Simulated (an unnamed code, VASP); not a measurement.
**Cross-check of NaSnI3 between VASP and the unnamed code**

One calculation is typed for both programs; each brings its own data sets. How far apart do they land? The cell is generated by rule, not measured, and may not be a known phase. The cell is taken from a series of runs on this material, whose earlier steps may have relaxed, scaled, displaced or heated it; both programs get it as it stands.

Program: the unnamed code. Level of theory: plane waves, with VASP 6.6.1 beside it; PBE. Results are calculated unless marked as measured.

The structure was built from a prototype and need not be the compound's stable phase.

### 1. The starting structure

It takes space group Pm-3m (No. 221, cubic). The conventional cell has a = 6.468 Å, b = 6.468 Å, c = 6.468 Å, α = 90.00°, β = 90.00°, γ = 90.00°. Nearest to Na lie 12 I at 4.57 Å. Nearest to Sn lie 6 I at 3.23 Å. I has 2 Sn at 3.23 Å nearest. Farther neighbours and most contacts between anions are not listed.

Structure file:

```
Na Sn I
1.0
     6.46800    0.00000    0.00000
     0.00000    6.46800    0.00000
     0.00000    0.00000    6.46800
Na Sn I
1 1 3
Direct
  0.00000 0.00000 0.00000
  0.50000 0.50000 0.50000
  0.50000 0.50000 0.00000
  0.50000 0.00000 0.50000
  0.00000 0.50000 0.50000
```

### 2. VASP: single point, PBE

A single point takes one fixed geometry, so differences don't come from the geometry; what else differs is listed under the comparison.

Lines of VASP's logs that name or quote its potential files are left out.

INCAR

```
ALGO = Normal
EDIFF = 1E-7
ENCUT = 520
GGA = PE
ISIF = 2
ISMEAR = 0
LASPH = True
LCHARG = False
LREAL = False
LWAVE = False
NBANDS = 29
NELM = 100
PREC = Accurate
SIGMA = 0.1
```

POSCAR

```
NaSnI3
1.0
    6.4680000000      0.0000000000      0.0000000000
    0.0000000000      6.4680000000      0.0000000000
    0.0000000000      0.0000000000      6.4680000000
Na Sn I
1 1 3
Direct
    0.0000000000      0.0000000000      0.0000000000
    0.5000000000      0.5000000000      0.5000000000
    0.5000000000      0.5000000000      0.0000000000
    0.5000000000      0.0000000000      0.5000000000
    0.0000000000      0.5000000000      0.5000000000
```

KPOINTS

```
k-points
0
Gamma
  4 4 4
```

PAW data sets: Na_pv, Sn_d and I (PBE family, release 64).

Started as:

```sh
$ mpirun -np 1 vasp_std > vasp.out
```

Numbers of over 12 decimals in the logs are rounded to 6 here.

The program printed:

```text
[banner, memory and clock lines left out]
POSCAR found type information on POSCAR NaSnI
 POSCAR found :  3 types and       5 ions
 LDA part: xc-table for (Slater+PW92), standard interpolation
 POSCAR, INCAR and KPOINTS ok, starting setup
 FFT: planning ... GRIDC
 FFT: planning ... GRID_SOFT
 FFT: planning ... GRID
 WAVECAR not read
 entering main loop
N       E                     dE             d eps       ncg     rms          rms(c)
DAV:   1     0.332273389841E+03    0.33227E+03   -0.17719E+04   604   0.128E+03
DAV:   2     0.275174585476E+02   -0.30476E+03   -0.29353E+03   678   0.290E+02
DAV:   3    -0.114696787968E+02   -0.38987E+02   -0.38134E+02   699   0.117E+02
DAV:   4    -0.133876006568E+02   -0.19179E+01   -0.19118E+01   718   0.279E+01
DAV:   5    -0.134496940139E+02   -0.62093E-01   -0.62088E-01   833   0.499E+00    0.358E+00
DAV:   6    -0.128793969327E+02    0.57030E+00   -0.59800E-01   701   0.403E+00    0.224E+00
DAV:   7    -0.127444015541E+02    0.13500E+00   -0.36893E-01   690   0.240E+00    0.118E+00
DAV:   8    -0.127259868537E+02    0.18415E-01   -0.71849E-02   610   0.189E+00    0.408E-01
DAV:   9    -0.127229553687E+02    0.30315E-02   -0.88431E-03   771   0.700E-01    0.215E-01
DAV:  10    -0.127233761604E+02   -0.42079E-03   -0.34931E-03   610   0.327E-01    0.786E-02
DAV:  11    -0.127234829312E+02   -0.10677E-03   -0.42734E-04   638   0.124E-01    0.344E-02
DAV:  12    -0.127234978222E+02   -0.14891E-04   -0.50507E-05   695   0.537E-02    0.138E-02
DAV:  13    -0.127235023350E+02   -0.45128E-05   -0.53098E-06   789   0.129E-02    0.466E-03
DAV:  14    -0.127235030254E+02   -0.69040E-06   -0.14809E-06   635   0.957E-03    0.867E-04
DAV:  15    -0.127235030952E+02   -0.69795E-07   -0.12161E-07   556   0.246E-03
   1 F= -.12723503E+02 E0= -.12723503E+02  d E =-.382648E-09
```

OUTCAR, selected parts (step 2):

```text
 ion  position               nearest neighbor table
   1  0.000  0.000  0.000-
   2  0.500  0.500  0.500-   3 3.23   4 3.23   5 3.23   3 3.23   4 3.23   5 3.23
   3  0.500  0.500  0.000-   2 3.23   2 3.23
   4  0.500  0.000  0.500-   2 3.23   2 3.23
   5  0.000  0.500  0.500-   2 3.23   2 3.23

----------------------------------------------------------------------------------------

  volume of cell :     270.5889

  direct lattice vectors                    reciprocal lattice vectors
     6.468000000  0.000000000  0.000000000     0.154607297  0.000000000  0.000000000
     0.000000000  6.468000000  0.000000000     0.000000000  0.154607297  0.000000000
     0.000000000  0.000000000  6.468000000     0.000000000  0.000000000  0.154607297

 Following reciprocal coordinates:
            Coordinates               Weight
  0.000000  0.000000  0.000000      1.000000
  0.250000  0.000000  0.000000      6.000000
  0.500000  0.000000  0.000000      3.000000
  0.250000  0.250000  0.000000     12.000000
  0.500000  0.250000  0.000000     12.000000
  0.500000  0.500000  0.000000      3.000000
  0.250000  0.250000  0.250000      8.000000
  0.500000  0.250000  0.250000     12.000000
  0.500000  0.500000  0.250000      6.000000
  0.500000  0.500000  0.500000      1.000000
   k-points           NKPTS =     10   k-points in BZ     NKDIM =     10   number of bands    NBANDS=     29
   number of dos      NEDOS =    301   number of ions     NIONS =      5
   total plane-waves  NPLWV = 110592
   dimension x,y,z NGX =    48 NGY =   48 NGZ =   48
   dimension x,y,z NGXF=    96 NGYF=   96 NGZF=   96
   ions per type =               1   1   3
   NGX,Y,Z   is equivalent  to a cutoff of  12.34, 12.34, 12.34 a.u.
   NGXF,Y,Z  is equivalent  to a cutoff of  24.67, 24.67, 24.67 a.u.
 SYSTEM =  unknown system
[...]
25       5.2716      0.00000
     26       5.2716      0.00000
     27       5.9389      0.00000
     28       5.9389      0.00000
     29       6.1574      0.00000

 k-point     4 :       0.2500    0.2500    0.0000
  band No.  band energies     occupation
      1     -24.9892      2.00000
      2     -24.9892      2.00000
      3     -24.9892      2.00000
      4     -20.7503      2.00000
      5     -20.7500      2.00000
      6     -20.7434      2.00000
      7     -20.7434      2.00000
      8     -20.7434      2.00000
      9     -11.1233      2.00000
     10     -10.8140      2.00000
     11     -10.7719      2.00000
     12      -5.5405      2.00000
     13      -2.5061      2.00000
     14      -1.9685      2.00000
     15      -1.6310      2.00000
     16      -0.9101      2.00000
     17      -0.6239      2.00000
     18      -0.5913      2.00000
     19      -0.5572      2.00000
     20      -0.4304      2.00000
     21      -0.3111      2.00000
     22       3.0773      0.00000
     23       3.8137      0.00000
     24       3.9372      0.00000
     25       5.1553      0.00000
     26       5.3669      0.00000
     27       5.6321      0.00000
     28       5.8625      0.00000
     29       6.4688      0.00000

 k-point     5 :       0.5000    0.2500    0.0000
  band No.  band energies     occupation
      1     -24.9892      2.00000
      2     -24.9892      2.00000
      3     -24.9892      2.00000
      4     -20.7503      2.00000
      5     -20.7497      2.00000
      6     -20.7435      2.00000
      7     -20.7434      2.00000
      8     -20.7434      2.00000
      9     -11.0340      2.00000
     10     -10.8876      2.00000
     11     -10.7828      2.00000
     12      -5.7750      2.00000
     13      -2.4435      2.00000
     14      -1.7617      2.00000
     15      -1.3246      2.00000
     16      -0.8835      2.00000
     17      -0.7359      2.00000
     18      -0.5995      2.00000
     19      -0.5730      2.00000
     20      -0.2652      2.00000
     21       0.0109      2.00000
     22       2.3407      0.00000
     23       3.4265      0.00000
     24       3.7928      0.00000
     25       4.9507      0.00000
     26       5.1088      0.00000
     27       5.6474      0.00000
     28       5.6480      0.00000
     29       6.8096      0.00000

 k-point     6 :       0.5000    0.5000    0.0000
  band No.  band energies     occupation
      1     -24.9892      2.00000
      2     -24.9892      2.00000
      3     -24.9892      2.00000
      4     -20.7502      2.00000
      5     -20.7495      2.00000
      6     -20.7435      2.00000
      7     -20.7434      2.00000
      8     -20.7434      2.00000
      9     -10.9223      2.00000
     10     -10.8863      2.00000
     11     -10.8863      2.00000
     12      -6.0041      2.00000
     13      -2.3793      2.00000
     14      -1.4419      2.00000
     15      -0.8992      2.00000
     16      -0.8992      2.00000
     17      -0.7811      2.00000
     18      -0.7271      2.00000
     19      -0.7271      2.00000
     20      -0.0529      2.00000
     21       0.4815      2.00000
     22       2.2127      0.00000
     23       2.2127      0.00000
     24       3.4352      0.00000
     25       5.0262      0.00000
     26       5.4272      0.00000
     27       5.4632      0.00000
     28       5.4632      0.00000
     29       7.5028      0.00000

------------------------ aborting loop because EDIFF is reached ----------------------------------------

  FORCE on cell =-STRESS in cart. coord.  units (eV):
  Direction    XX          YY          ZZ          XY          YZ          ZX
  --------------------------------------------------------------------------------------
  augment   109.88681   109.88681   109.88681    -0.00000    -0.00000    -0.00000
  -------------------------------------------------------------------------------------
  Total       -2.2031544     -2.2031544     -2.2031544     -0.0000000     -0.0000000     -0.0000000
  in kB      -13.0450421    -13.0450421    -13.0450421     -0.0000000     -0.0000000     -0.0000000
  external PRESSURE =     -13.0450421 kB  Pullay stress =       0.0000000 kB

 VOLUME and BASIS-vectors are now :
 -----------------------------------------------------------------------------
  energy-cutoff  :      520.00
  volume of cell :      270.59
      direct lattice vectors                 reciprocal lattice vectors
     6.468000000  0.000000000  0.000000000     0.154607297  0.000000000  0.000000000
     0.000000000  6.468000000  0.000000000     0.000000000  0.154607297  0.000000000
     0.000000000  0.000000000  6.468000000     0.000000000  0.000000000  0.154607297

 POSITION                                       TOTAL-FORCE (eV/Angst)
 -----------------------------------------------------------------------------------
      0.00000      0.00000      0.00000         0.000000      0.000000      0.000000
      3.23400      3.23400      3.23400         0.000000      0.000000      0.000000
      3.23400      3.23400      0.00000         0.000000      0.000000      0.000000
      3.23400      0.00000      3.23400         0.000000      0.000000      0.000000
      0.00000      3.23400      3.23400         0.000000      0.000000      0.000000
 -----------------------------------------------------------------------------------
    total drift:                                0.000000     -0.000000     -0.000000

  FREE ENERGIE OF THE ION-ELECTRON SYSTEM (eV)
  ---------------------------------------------------
  free  energy   TOTEN  =       -12.7235030952 eV

  energy  without entropy=      -12.7235030948  energy(sigma->0) =      -12.72350309

[... 4 further parts left out ...]
```

The gap is read on the k-mesh alone, so it is an upper bound where the band edges lie off the mesh.

### 3. The unnamed code: single point, PBE

The unnamed code runs on its PAW soft_1 files.

The same cell, functional, mesh and smearing now go to the unnamed code, which takes its cutoff from its data sets.

input.yaml

```yaml
crystal:
  lattice:
    - [6.468, 0.0, 0.0]
    - [0.0, 6.468, 0.0]
    - [0.0, 0.0, 6.468]
  atoms:
    - { symbol: Na, position: [0.0, 0.0, 0.0] }
    - { symbol: Sn, position: [0.5, 0.5, 0.5] }
    - { symbol: I, position: [0.5, 0.5, 0.0] }
    - { symbol: I, position: [0.5, 0.0, 0.5] }
    - { symbol: I, position: [0.0, 0.5, 0.5] }
kpoints:
  mp_grid: { grid: [4, 4, 4] }
hamiltonian:
  xc: pbe
  pseudopotentials: { kind: paw, paw: { folder: soft_1 } }
scf:
  occupations: { method: gaussian, width: 0.1 }
output:
  forces: true
  stress: true
  eigenvalues: true
```

Started as:

```sh
$ dft run input.yaml --threads 4 --pin off --max-ram 9216MiB --backend cpu --events-out ev --progress --plain --runs-dir out
```

The program printed:

```text
Engine: dft, aarch64-unknown-linux-gnu
Pseudopotentials: kind: paw
Pseudopotential: Na, paw, valence charge 9, recommended cutoff 420 eV (normal), soft_1/Na.paw
Pseudopotential: Sn, paw, valence charge 14, recommended cutoff 420 eV (normal), soft_1/Sn.paw
Pseudopotential: I, paw, valence charge 17, recommended cutoff 420 eV (normal), soft_1/I.paw
Functional definition: PBE
  parameter kappa = 0.804
  parameter beta = 0.066725
  exchange = pbe_x(kappa = kappa, mu = beta*pi^2/3)
  correlation = pbe_c(beta = beta)
Crystal: 5 atoms, lattice volume = 270.589 Å³
Basis set: ecut = 420 eV, 5257 PW (Γ), exchange–correlation on 90×90×90 points (8 copies of the dense FFT grid, shifted against one another)
Bands: 45, of which v1, the nominal top of the filled ones, is band 37 counted from 1 (36 counted from 0)
Symmetry: 48 space group operations
Space group: Pm-3m (ITA 221), of the structure as read, at distance tolerance 6.5e-5 Å
k-points: 10 of 64
Non-local potential: Na, projectors of the file, l = 0: 3, l = 1: 2, l = 2: 1
Non-local potential: Sn, projectors of the file, l = 0: 2, l = 1: 2, l = 2: 2, l = 3: 1
Non-local potential: I, projectors of the file, l = 0: 2, l = 1: 2, l = 2: 2, l = 3: 1
PAW form: soft (Blöchl's): semilocal exchange-correlation on the pseudo side does not see the compensation charge
PAW one-centre angular grid: Na, 110 points (default); XC on 64 Gauss nodes
PAW one-centre angular grid: Sn, 590 points (default); XC on 64 Gauss nodes
PAW one-centre angular grid: I, 590 points (default); XC on 64 Gauss nodes
Initial density: superposition of atomic densities (chi_scale 0.1, normalization cell), built separately for each of the 2 bonded fragments (scf.initial_density.interfragment_charge_transfer: auto; true builds it for the cell as a whole; a typed value also counts as a typed key of the start: scf.initial_density.chi_scale says what that changes, if anything)
Initial wavefunctions: pseudopotential atomic-orbital guess
Functional: x = pbe(κ = 0.804, μ = 0.219515), c = pbe(β = 0.066725)
SCF iter   1: F=—  HF=-30053.449319 eV  |F-HF|=—  |Δ(HF+E_count)|=         —  Δρ=1.58e-2  dr2=1.69e0  ethr=3.10e-3  ⟨swp⟩=9.6  Hψ=2129  notcnv=0
preconditioner: auto → Resta (q_TF=auto, 2.198 Å⁻¹)  ε∞=2.8  [insulator: Δε(μ)=0.462 eV  Ē_g=8.550 eV  σ=0.100 eV  W_gap=1.00  n_scr=56 (ndim 8)  ℏωp=11.5 eV  f_vac=0.247  D(μ)=0.00/eV (n_scr^D=0)  ε∞_Penn≈2.8]
SCF iter   2: F=—  HF=-30052.947657 eV  |F-HF|=—  |Δ(HF+E_count)|=   5.02e-1  Δρ=7.12e-3  dr2=5.27e-1  ethr=2.29e-3  ⟨swp⟩=3.0  Hψ=809  notcnv=0  defer=26
SCF iter   3: F=—  HF=-30052.774589 eV  |F-HF|=—  |Δ(HF+E_count)|=   1.73e-1  Δρ=2.54e-3  dr2=8.18e-2  ethr=7.13e-4  ⟨swp⟩=3.6  Hψ=558  notcnv=0  defer=17
automatic band count: iteration 3 solves 44 bands in place of 45: the levels show a gap, and the empty bands left out lie too high to hold charge; the band table lists the bands solved (type scf.n_extra_bands for more)
SCF iter   4: F=—  HF=-30052.758657 eV  |F-HF|=—  |Δ(HF+E_count)|=   1.59e-2  Δρ=7.79e-4  dr2=3.68e-3  ethr=1.11e-4  ⟨swp⟩=3.1  Hψ=652  notcnv=0  defer=23
SCF iter   5: F=—  HF=-30052.760188 eV  |F-HF|=—  |Δ(HF+E_count)|=   1.53e-3  Δρ=1.57e-4  dr2=8.75e-5  ethr=4.97e-6  ⟨swp⟩=2.0  Hψ=553  notcnv=0  defer=23
SCF iter   6: F=—  HF=-30052.760260 eV  |F-HF|=—  |Δ(HF+E_count)|=   7.18e-5  Δρ=5.02e-5  dr2=9.33e-6  ethr=1.18e-7  ⟨swp⟩=2.0  Hψ=638  notcnv=0  defer=23
SCF iter   7: F=—  HF=-30052.760279 eV  |F-HF|=—  |Δ(HF+E_count)|=   1.85e-5  Δρ=9.49e-6  dr2=5.67e-7  ethr=1.26e-8  ⟨swp⟩=2.0  Hψ=600  notcnv=0  defer=23
SCF iter   8: F=-30052.760279 eV  HF=-30052.760279 eV  |F-HF|=7.71e-8  |Δ(HF+E_count)|=   8.83e-7  Δρ=2.94e-6  dr2=1.98e-8  ethr=1.35e-10  ⟨swp⟩=13.8  Hψ=2394  notcnv=0
SCF 1 converged in 8 iterations: F = -30052.760279 eV  dr2 = 1.98e-8
  greatest PAW one-centre occupation: 0.999 electrons in one spin orbital (limit 2), on the Na atom at site 0 (counted from 0), in its partial waves of l = 0
SCF converged after 8 iterations
Free energy (F): -30052.760279 eV
Harris-Foulkes:  -30052.760279 eV  (|F-HF|=7.71e-8)
Internal energy: -30052.760279 eV  (E = F + TS)
E sigma→0 (E₀):  -30052.760279 eV
Fermi energy:    3.048949 eV
--- Per-component energies (eV) ---
  E_band       = -1738.202261
  E_kinetic    = 750.674163
  E_local      = -11336.161223  (includes V_loc(G=0)·N_el)
  E_nonlocal   = 768.135354
  E_hartree    = 4969.983090
  E_xc         = -483.773317
  E_vxc        = -456.703630  (∫ρ·V_xc dr)
  E_paw        = -19011.405274  (= ΣΔE_a)
  E_vpaw       = -1404.107504  (= ΣTr[D̂ρ^β])
  E_aug_tail   = -0.007149  (compensation charges beyond the density's cutoff)
  E_ewald      = -5710.205923
  E_smearing   = -0.000000  (= −TS)
  E_closure    = -0.000000  (closes the sum)
  Σ components = -30052.760279   (vs F -30052.760279, Δ=0.00e0)
--- Forces (eV/Å), atoms counted from 1 ---
  atom   1  Na    -0.00000000    -0.00000000     0.00000000
  atom   2  Sn    -0.00000000     0.00000000    -0.00000000
  atom   3  I      0.00000000     0.00000000    -0.00000000
  atom   4  I      0.00000000    -0.00000000    -0.00000000
  atom   5  I      0.00000000     0.00000000    -0.00000000
  max |Σ_I F_I| component: 1.56e-28 eV/Å
--- Stress (GPa, compression-positive) ---
       -1.297439       0.000000       0.000000
        0.000000      -1.297439       0.000000
        0.000000       0.000000      -1.297439
  P = ⅓ Tr σ = -1.2974 GPa (-12.974 kbar)
--- Band table (eV; the first three rows and the last of 10) ---
  k-point 0: bands = [... 33 lower, 1.0970, 1.1413, 1.1413, 1.1413, 4.0336, 7.1124, 7.1124, 7.1124, ... 3 higher]
  k-point 1: bands = [... 33 lower, 1.0495, 1.1166, 1.1285, 1.1285, 4.4216, 5.5916, 6.9146, 6.9175, ... 3 higher]
  k-point 2: bands = [... 33 lower, 1.0037, 1.1328, 1.1328, 1.4852, 4.0404, 5.0534, 6.1423, 6.8781, ... 3 higher]
  k-point 9: bands = [... 33 lower, 1.5619, 1.5619, 1.5619, 2.6550, 3.4562, 3.4562, 3.4562, 4.4398, ... 3 higher]
```

The job ended after 3.9 s (4 threads of Arm Neoverse V1, shared host; peak memory 0.62 GiB).

The run ends at a pressure of -1.30 GPa.

### 4. Side by side

Known differences besides the potentials themselves: the data sets hold 74 valence electrons in the unnamed code (on its PAW soft_1 files) and 42 in VASP; the cutoff is 420 eV in the unnamed code and 520 eV in VASP. Total energies have different zeros and are not compared.

Both answers:

| quantity | unnamed code | VASP | difference |
| --- | --- | --- | --- |
| pressure (GPa) | -1.30 | -1.30 | +0.01 |
| gap on the k mesh (eV) | 0.801 | 0.797 | +0.004 |

A gap on the mesh is an upper bound, since the band edges may lie between its points.

### 5. What came out

```
difference in gap on the k mesh (single point, PBE) : 0.0039 eV
```

What this shows: The difference in gap on the k mesh is 0.0039 eV (single point, PBE), within the 0.08 eV picked in this series as the mark of a large difference. The data sets hold unlike numbers of valence electrons (74 in the unnamed code and 42 in VASP), so part of the differences may come from the potentials. Such differences can come from data sets, numerical settings and the points named under the comparisons, not from the functional's error against experiment.

[Lines on the potential files, build, host, timing and source positions are cut from VASP's logs without a mark.]

[Logs are printed without paths, hosts, clocks, repeated set-up lines and the standing remarks that a program may print on its own settings, such as how far it seeks lower states.]

[Hosts, paths, dates, database ids (printed as entryN), source tags and the programs' standing remarks are cut or masked in the printed files.]

[VASP runs that did not converge can be left out without a line of their own.]
